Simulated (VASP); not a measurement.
Output of a VASP run:

### OUTCAR
```
 ion  position               nearest neighbor table
   1  0.000  0.000  0.000-   3 2.07   6 2.07   5 2.07   4 2.07   4 2.07   5 2.07
   2  0.500  0.500  0.500-   4 2.07   5 2.07   3 2.07   6 2.07   3 2.07   6 2.07
   3  0.305  0.305  0.000-   1 2.07   2 2.07   2 2.07
   4  0.805  0.195  0.500-   2 2.07   1 2.07   1 2.07
   5  0.195  0.805  0.500-   2 2.07   1 2.07   1 2.07
   6  0.695  0.695  0.000-   1 2.07   2 2.07   2 2.07
  LATTYP: Found a simple tetragonal cell.
 ALAT       =     4.8044989409
 C/A-ratio  =     0.6631812508
 Subroutine PRICEL returns:
 Original cell was already a primitive cell.
 Subroutine GETGRP returns: Found 16 space group operations
The static configuration has the point symmetry D_2h.
 The point group associated with its full space group is D_4h.
The dynamic configuration has the point symmetry D_2h.
 Subroutine INISYM returns: Found 16 space group operations
 Subroutine IBZKPT returns following result:
 Found     24 irreducible k-points:

 Following reciprocal coordinates:
            Coordinates               Weight
  0.000000  0.000000  0.000000      1.000000
  0.250000  0.000000  0.000000      4.000000
  0.500000  0.000000  0.000000      2.000000
  0.250000  0.250000  0.000000      4.000000
  0.500000  0.250000  0.000000      4.000000
  0.500000  0.500000  0.000000      1.000000
  0.000000  0.000000  0.166667      2.000000
  0.250000  0.000000  0.166667      8.000000
  0.500000  0.000000  0.166667      4.000000
  0.250000  0.250000  0.166667      8.000000
  0.500000  0.250000  0.166667      8.000000
  0.500000  0.500000  0.166667      2.000000
  0.000000  0.000000  0.333333      2.000000
  0.250000  0.000000  0.333333      8.000000
  0.500000  0.000000  0.333333      4.000000
  0.250000  0.250000  0.333333      8.000000
  0.500000  0.250000  0.333333      8.000000
  0.500000  0.500000  0.333333      2.000000
  0.000000  0.000000  0.500000      1.000000
  0.250000  0.000000  0.500000      4.000000
  0.500000  0.000000  0.500000      2.000000
  0.250000  0.250000  0.500000      4.000000
  0.500000  0.250000  0.500000      4.000000
  0.500000  0.500000  0.500000      1.000000
   k-points           NKPTS =     24   k-points in BZ     NKDIM =     24   number of bands    NBANDS=     31
   number of dos      NEDOS =    301   number of ions     NIONS =      6
   total plane-waves  NPLWV =  31104
   dimension x,y,z NGX =    36 NGY =   36 NGZ =   24
   dimension x,y,z NGXF=    72 NGYF=   72 NGZF=   48
   ions per type =               2   4
   PREC   = accura    normal or accurate (medium, high low for compatibility)
   ISTART =      0    job   : 0-new  1-cont  2-samecut
   ICHARG =      2    charge: 1-file 2-atom 10-const
   ISPIN  =      1    spin polarized calculation?
   LNONCOLLINEAR =      F non collinear calculations
   LSORBIT =      F    spin-orbit coupling
   INIWAV =      1    electr: 0-lowe 1-rand  2-diag
   ENCUT  =  530.0 eV  38.95 Ry    6.24 a.u.   9.02  9.02  5.98*2*pi/ulx,y,z
   NELM   =    100;   NELMIN=  2; NELMDL= -5     # of ELM steps
   EDIFF  = 0.1E-05   stopping-criterion for ELM
   LREAL  =      F    real-space projection
   NLSPLINE    = F    spline interpolate recip. space projectors
   LMAXMIX     =    4 max onsite mixed and CHGCAR
   VOSKOWN=      0    Vosko Wilk Nusair interpolation
   EDIFFG = -.2E-01   stopping-criterion for IOM
   NSW    =     60    number of steps for IOM
   NBLOCK =      1;   KBLOCK =     60    inner block; outer block
   IBRION =      2    ionic relax: 0-MD 1-quasi-New 2-CG
   NFREE  =      1    steps in history (QN), initial steepest desc. (CG)
   ISIF   =      3    stress and relaxation
   ISYM   =      2    0-nonsym 1-usesym 2-fastsym
   TEIN   =    0.0    initial temperature
   TEBEG  =    0.0;   TEEND  =   0.0 temperature during run
   SMASS  =  -3.00    Nose mass-parameter (am)
   PSTRESS=    0.0 pullay stress
   NELECT =      52.0000    total number of electrons
   EFERMI =   0.00;   METHOD = LEGACY
   ISMEAR =     0;   SIGMA  =   0.05  broadening in eV -4-tet -1-fermi 0-gaus
...
```

**OSZICAR**
```
       N       E                     dE             d eps       ncg     rms          rms(c)
DAV:   1     0.614241513273E+03    0.61424E+03   -0.28105E+04  1496   0.229E+03
DAV:   2     0.428506838777E+02   -0.57139E+03   -0.54656E+03  1659   0.543E+02
DAV:   3    -0.246237061809E+02   -0.67474E+02   -0.67096E+02  1726   0.197E+02
DAV:   4    -0.261161490488E+02   -0.14924E+01   -0.14909E+01  1691   0.318E+01
DAV:   5    -0.261304556453E+02   -0.14307E-01   -0.14305E-01  1740   0.298E+00    0.137E+01
DAV:   6    -0.231588482535E+02    0.29716E+01   -0.90379E+00  2327   0.490E+01    0.812E+00
DAV:   7    -0.232870036837E+02   -0.12816E+00   -0.24000E+00  1516   0.109E+01    0.518E+00
DAV:   8    -0.233195900795E+02   -0.32586E-01   -0.82991E-01  2315   0.191E+01    0.209E+00
DAV:   9    -0.232415197157E+02    0.78070E-01   -0.28835E-01  2547   0.164E+01    0.220E-01
DAV:  10    -0.232475460741E+02   -0.60264E-02   -0.67591E-02  2120   0.276E+00    0.273E-01
DAV:  11    -0.232467651704E+02    0.78090E-03   -0.57861E-03  2184   0.157E+00    0.874E-02
DAV:  12    -0.232469047573E+02   -0.13959E-03   -0.16172E-03  1565   0.285E-01    0.333E-02
DAV:  13    -0.232468823820E+02    0.22375E-04   -0.65413E-05  2069   0.178E-01    0.809E-03
DAV:  14    -0.232468825309E+02   -0.14894E-06   -0.15451E-05  1820   0.136E-01    0.698E-03
DAV:  15    -0.232468820526E+02    0.47831E-06   -0.99473E-06  1872   0.734E-02
   1 F= -.23246882E+02 E0= -.23246882E+02  d E =-.232469E+02
```

**OUTCAR**
```
------------------------ aborting loop because EDIFF is reached ----------------------------------------
  FORCE on cell =-STRESS in cart. coord.  units (eV):
  Direction    XX          YY          ZZ          XY          YZ          ZX
  --------------------------------------------------------------------------------------
  Total        0.0025894      0.0025894     -0.0177363      0.0000000      0.0000000      0.0000000
  in kB        0.0564066      0.0564066     -0.3863639      0.0000000      0.0000000      0.0000000
  external PRESSURE =      -0.0911835 kB  Pullay stress =       0.0000000 kB
  volume of cell :       73.55
      direct lattice vectors                 reciprocal lattice vectors
     4.804498941  0.000000000  0.000000000     0.208138250  0.000000000  0.000000000
     0.000000000  4.804498941  0.000000000     0.000000000  0.208138250  0.000000000
     0.000000000  0.000000000  3.186253617     0.000000000  0.000000000  0.313848212
 POSITION                                       TOTAL-FORCE (eV/Angst)
 -----------------------------------------------------------------------------------
      0.00000      0.00000      0.00000         0.000000     -0.000000      0.000000
      2.40225      2.40225      1.59313         0.000000     -0.000000      0.000000
      1.46307      1.46307      0.00000        -0.007395     -0.007395     -0.000000
      3.86532      0.93918      1.59313        -0.007395      0.007395      0.000000
      0.93918      3.86532      1.59313         0.007395     -0.007395     -0.000000
      3.34143      3.34143      0.00000         0.007395      0.007395      0.000000
 -----------------------------------------------------------------------------------
    total drift:                               -0.000000      0.000000      0.000000
  FREE ENERGIE OF THE ION-ELECTRON SYSTEM (eV)
  ---------------------------------------------------
  free  energy   TOTEN  =       -23.2468820526 eV

  energy  without entropy=      -23.2468820526  energy(sigma->0) =      -23.24688205

 reached required accuracy - stopping structural energy minimisation
```
(Selected blocks of OUTCAR.)

File POSCAR:
```
ZnF2
1
    4.8044989409     0.0000000000     0.0000000000
   -0.0000000000     4.8044989409     0.0000000000
    0.0000000000     0.0000000000     3.1862536171
Zn F
2 4
Direct
  0.0000000000   0.0000000000   0.0000000000
  0.5000000000   0.5000000000   0.5000000000
  0.3045212320   0.3045212320   0.0000000000
  0.8045212320   0.1954787680   0.5000000000
  0.1954787680   0.8045212320   0.5000000000
  0.6954787680   0.6954787680   0.0000000000
```

**Question.** Reconstruct the remaining input files.

**Answer.** One answer among several that fit: the input of the run itself, PBE GGA, plane waves, VASP's PBE PAW potentials (set 64).

**KPOINTS**
```
Automatic mesh
0
Gamma
4 4 6
0 0 0
```

### INCAR
```
SYSTEM = ZnF2
PREC = Accurate
ENCUT = 530
EDIFF = 1E-6
NELM = 100
ALGO = Normal
LREAL = .FALSE.
LASPH = .TRUE.
ISMEAR = 0
SIGMA = 0.05
GGA = PE
LMAXMIX = 4
LWAVE = .FALSE.
LCHARG = .FALSE.
IBRION = 2
ISIF = 3
NSW = 60
EDIFFG = -0.02
```

POTCAR, in this order: Zn F (PBE.64 set). Program: vasp_std.

The compound is ZnF2 in the rutile structure. It was relaxed first, which changed the volume by +6 %. The start is the result of an earlier pass.
